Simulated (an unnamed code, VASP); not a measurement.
# HfS2: VASP beside the unnamed code, part 2 of 2

Wanted: the spread between two codes on one cell, functional and k mesh. The cell is taken from a series of runs on this material, whose earlier steps may have relaxed, scaled, displaced or heated it; both programs get it as it stands.

VASP 6.6.1 and the unnamed code.

So far: Starting point; VASP: zone-centre phonons, PBE.

### Step 3. The unnamed code: zone-centre phonons, PBE

Level of this step: the unnamed code beside VASP: Kohn-Sham DFT, plane waves, PBE (unnamed code).

The unnamed code runs on its PAW soft_1 files.

The same cell, functional and mesh now go to the unnamed code, which takes its cutoff from its data sets.

Contents of input.yaml:

```yaml
crystal:
  lattice:
    - [3.6519282786, 0.0, 0.0]
    - [-1.8259641393, 3.1626626621, 0.0]
    - [0.0, 0.0, 29.504]
  atoms:
    - { symbol: Hf, position: [0.0, 0.0, 0.3389370933] }
    - { symbol: S, position: [0.3333333333, 0.6666666667, 0.3879577897] }
    - { symbol: S, position: [0.6666666667, 0.3333333333, 0.2899163969] }
  periodic: [true, true, false]
kpoints:
  mp_grid: { grid: [9, 9, 1] }
hamiltonian:
  xc: pbe
  pseudopotentials: { kind: paw, paw: { folder: soft_1 } }
scf:
  occupations: { method: fixed }
output:
  eigenvalues: true
phonons:
  method: dfpt
```

Launch:

```
$ dft run input.yaml --threads 4 --pin off --max-ram 16384MiB --backend cpu --events-out ev --progress --plain --runs-dir out
```

Numbers of over 12 decimals in the logs are rounded to 6 here.

Output:

```text
Warning: crystal.symmetry: narrowed to the stabiliser of the run's FFT grids — unitary ops 12 → 6. A phonons.method: dfpt run fills in the rows of the dynamical matrix that it does not solve by its symmetry operations, which is exact only for operations that map its FFT grids onto themselves: filled in by any other, the frequencies could depend on the order in which like atoms are typed, or, by more than the grids' own error, on where the crystal sits among the grids' points. Excluded: 6 operations. The run can therefore solve more perturbations, solve them on more k-points, or both, and cost more. [rest of the remark cut]
Engine: dft, aarch64-unknown-linux-gnu
Pseudopotentials: kind: paw
Pseudopotential: Hf, paw, valence charge 26, recommended cutoff 420 eV (normal), soft_1/Hf.paw
Pseudopotential: S, paw, valence charge 6, recommended cutoff 420 eV (normal), soft_1/S.paw
Functional definition: PBE
  parameter kappa = 0.804
  parameter beta = 0.066725
  exchange = pbe_x(kappa = kappa, mu = beta*pi^2/3)
  correlation = pbe_c(beta = beta)
Crystal: 3 atoms, lattice volume = 340.766 Å³
Basis set: ecut = 420 eV, 6543 PW (Γ), exchange–correlation on 50×50×400 points (8 copies of the dense FFT grid, shifted against one another)
Bands: 23, of which v1, the nominal top of the filled ones, is band 19 counted from 1 (18 counted from 0)
Symmetry: 12 space group operations
k-points: 25 of 81 (irreducible under 2 space group operations, time reversal used)
Non-local potential: Hf, projectors of the file, l = 0: 3, l = 1: 2, l = 2: 2, l = 3: 3
Non-local potential: S, projectors of the file, l = 0: 2, l = 1: 2, l = 2: 1
PAW form: soft (Blöchl's): semilocal exchange-correlation on the pseudo side does not see the compensation charge
PAW one-centre angular grid: Hf, 590 points (default); XC on 64 Gauss nodes
PAW one-centre angular grid: S, 110 points (default); XC on 64 Gauss nodes
Initial density: superposition of atomic densities (neutral atoms: chi_scale 0, normalization atom)
Initial wavefunctions: pseudopotential atomic-orbital guess
Functional: x = pbe(κ = 0.804, μ = 0.219515), c = pbe(β = 0.066725)
SCF iter   1: F=—  HF=-17531.973041 eV  |F-HF|=—  |Δ(HF+E_count)|=         —  Δρ=2.37e-2  dr2=3.15e0  ethr=3.10e-3  ⟨swp⟩=7.7  Hψ=3411  notcnv=0  defer=42
preconditioner: auto → none  [insulator: Δε(μ)=2.318 eV  Ē_g=11.524 eV  n_scr=16 (ndim 8)  ℏωp=11.0 eV  f_vac=0.773  ε∞_Penn≈1.9]
SCF iter   2: F=—  HF=-17531.288988 eV  |F-HF|=—  |Δ(HF+E_count)|=   6.84e-1  Δρ=1.30e-2  dr2=1.17e0  ethr=3.10e-3  ⟨swp⟩=4.3  Hψ=1638  notcnv=0  defer=41
SCF iter   3: F=—  HF=-17531.086611 eV  |F-HF|=—  |Δ(HF+E_count)|=   2.02e-1  Δρ=6.34e-3  dr2=2.55e-1  ethr=3.09e-3  ⟨swp⟩=4.4  Hψ=1376  notcnv=0  defer=46
SCF iter   4: F=—  HF=-17531.047182 eV  |F-HF|=—  |Δ(HF+E_count)|=   3.94e-2  Δρ=3.16e-3  dr2=2.54e-2  ethr=6.72e-4  ⟨swp⟩=3.7  Hψ=1131  notcnv=0  defer=47
SCF iter   5: F=—  HF=-17531.048621 eV  |F-HF|=—  |Δ(HF+E_count)|=   1.44e-3  Δρ=7.82e-4  dr2=1.21e-3  ethr=6.69e-5  ⟨swp⟩=4.0  Hψ=1404  notcnv=0  defer=49
SCF iter   6: F=—  HF=-17531.048122 eV  |F-HF|=—  |Δ(HF+E_count)|=   4.99e-4  Δρ=1.92e-4  dr2=2.15e-4  ethr=3.18e-6  ⟨swp⟩=2.9  Hψ=1328  notcnv=0  defer=50
SCF iter   7: F=—  HF=-17531.048080 eV  |F-HF|=—  |Δ(HF+E_count)|=   4.17e-5  Δρ=4.25e-5  dr2=6.22e-6  ethr=5.67e-7  ⟨swp⟩=3.8  Hψ=1333  notcnv=0  defer=48
SCF iter   8: F=—  HF=-17531.048073 eV  |F-HF|=—  |Δ(HF+E_count)|=   7.03e-6  Δρ=1.09e-5  dr2=5.18e-7  ethr=1.64e-8  ⟨swp⟩=3.2  Hψ=1245  notcnv=0  defer=48
SCF iter   9: F=—  HF=-17531.048047 eV  |F-HF|=—  |Δ(HF+E_count)|=   2.63e-5  Δρ=3.00e-6  dr2=6.94e-8  ethr=1.36e-9  ⟨swp⟩=3.6  Hψ=1235  notcnv=0  defer=48
SCF iter  10: F=—  HF=-17531.048047 eV  |F-HF|=—  |Δ(HF+E_count)|=   6.86e-9  Δρ=9.41e-7  dr2=5.73e-9  ethr=1.83e-10  ⟨swp⟩=3.1  Hψ=957  notcnv=0  defer=48
SCF iter  11: F=-17531.048047 eV  HF=-17531.048047 eV  |F-HF|=6.18e-11  |Δ(HF+E_count)|=  1.93e-10  Δρ=1.17e-7  dr2=4.40e-11  ethr=1.00e-12  ⟨swp⟩=20.6  Hψ=7338  notcnv=0
SCF 1 converged in 11 iterations: F = -17531.048047 eV  dr2 = 4.40e-11
  greatest PAW one-centre occupation: 0.999 electrons in one spin orbital (limit 2), on the Hf atom at site 0 (counted from 0), in its partial waves of l = 0
DFPT response loops at Γ: preconditioner auto → none (the input reference at scf.mixing.eps_inf says where Resta's filter doesn't serve); β = 0.50; Broyden in place of MSR1
SCF converged after 11 iterations
Free energy (F): -17531.048047 eV
Harris-Foulkes:  -17531.048047 eV  (|F-HF|=6.18e-11)
Internal energy: -17531.048047 eV  (E = F + TS)
E sigma→0 (E₀):  -17531.048047 eV
Fermi energy:    -6.405305 eV
--- Per-component energies (eV) ---
  E_band       = -791.670247
  E_kinetic    = 614.922149
  E_local      = -78728.007442  (includes V_loc(G=0)·N_el)
  E_nonlocal   = 129.909253
  E_hartree    = 38844.393684
  E_xc         = -443.419780
  E_vxc        = -418.889301  (∫ρ·V_xc dr)
  E_paw        = -8914.587025  (= ΣΔE_a)
  E_vpaw       = -78.392624  (= ΣTr[D̂ρ^β])
  E_aug_tail   = 0.000081  (compensation charges beyond the density's cutoff)
  E_ewald      = 30965.741033
  E_smearing   = -0.000000  (= −TS)
  E_closure    = -0.000000  (closes the sum)
  Σ components = -17531.048047   (vs F -17531.048047, Δ=0.00e0)
--- Band table (eV; the first three rows and the last of 25) ---
  k-point 0: bands = [... 15 lower, -9.0040, -7.2329, -6.4053, -6.4053, -4.3328, -4.3328, -3.5881, -1.0928]
  k-point 1: bands = [... 15 lower, -8.9320, -7.2155, -6.9805, -6.7212, -4.3315, -3.9292, -3.3196, -1.3217]
  k-point 2: bands = [... 15 lower, -8.7857, -8.5032, -7.1988, -6.8468, -4.6210, -3.2351, -2.8326, -1.4897]
  k-point 24: bands = [... 15 lower, -8.9064, -8.5999, -8.3744, -7.3399, -3.8417, -3.4540, -2.2554, -1.2421]
--- Phonons (Γ-DFPT): 6 representative perturbations + reference, on 25 of 81 k-points (Σ response iterations 26) ---
  ASR residual: 1.553e-4 → 0.000e0 eV/Å²; symmetrization residual: 1.437e-5 eV/Å²
  The last average, over the group as it would stand without the narrowing to the FFT grids, took up to 8.978e-7 eV/Å² of the zone centre's force constants
  ASR residual per site (eV/Å²): 8.87e-5 1.51e-4 1.55e-4
  Γ frequencies (cm⁻¹): 0.00 0.00 0.00 141.36 141.36 250.03 250.03 313.17 314.17
  non-analytic LO–TO correction: not included (Born effective charges unavailable; polar crystals: no LO–TO splitting at Γ)
```

It took 35 s on 4 threads of Arm Neoverse V2, shared host; peak memory 1.1 GiB.

In the SCF lines HF is the Harris–Foulkes energy and dr2 the Hartree energy of the density residual, in eV; the loop may stop once dr2 is under the threshold and the program's other checks hold. Hψ counts applications of the Hamiltonian.

### Step 4. Side by side

Known differences besides the potentials themselves: fixed occupations in the unnamed code, narrow Gaussian smearing in VASP; the unnamed code cuts the interaction across the vacuum, VASP repeats the sheet without a dipole correction; the data sets hold 38 valence electrons in the unnamed code (on its PAW soft_1 files) and 22 in VASP; the cutoff is 420 eV in the unnamed code and 500 eV in VASP. Total energies have different zeros and are not compared.

The two programs side by side:

```
                  quantity  unnamed  VASP  difference
optical mode 1 to 2 (cm⁻¹)   141.4  138.6     +2.00 %
optical mode 3 to 4 (cm⁻¹)   250.0  249.3     +0.30 %
     optical mode 5 (cm⁻¹)   313.2  312.6     +0.17 %
     optical mode 6 (cm⁻¹)   314.2  314.2     -0.02 %
```

Modes are paired by rising frequency, not by their patterns, so a pair may set unlike modes beside each other; they are those without the splitting of longitudinal modes. Where the cell holds vacuum, a pressure given here is an average over it and none of the material.

### Step 5. Outcome

```yaml
r_m_s_difference_of_the_optical_zone_centre_modes_each_program_s_sorted_by_frequency_zone_centre_phonons_pbe: 1.7 cm⁻¹
difference_in_optical_mode_1_to_2_zone_centre_phonons_pbe: +2.0 %
```

**Reading.** The r.m.s. difference of the optical zone-centre modes, each program's sorted by frequency is 1.7 cm⁻¹ (zone-centre phonons, PBE). The data sets hold unlike numbers of valence electrons (38 in the unnamed code and 22 in VASP), so part of the differences may come from the potentials. Among the rows given in per cent, the largest difference of the zone-centre phonons, PBE pair is in optical mode 1 to 2, +2.0 %. Such differences can come from data sets, numerical settings and the points named under the comparisons, not from the functional's error against experiment.

[Lines on the potential files, build, host, timing and source positions are cut from VASP's logs without a mark.]

[Logs are printed without paths, hosts, clocks, repeated set-up lines and the standing remarks that a program may print on its own settings, such as how far it seeks lower states.]

[Hosts, paths, dates, database ids (printed as entryN), source tags and the programs' standing remarks are cut or masked in the printed files.]

[VASP runs that did not converge can be left out without a line of their own.]
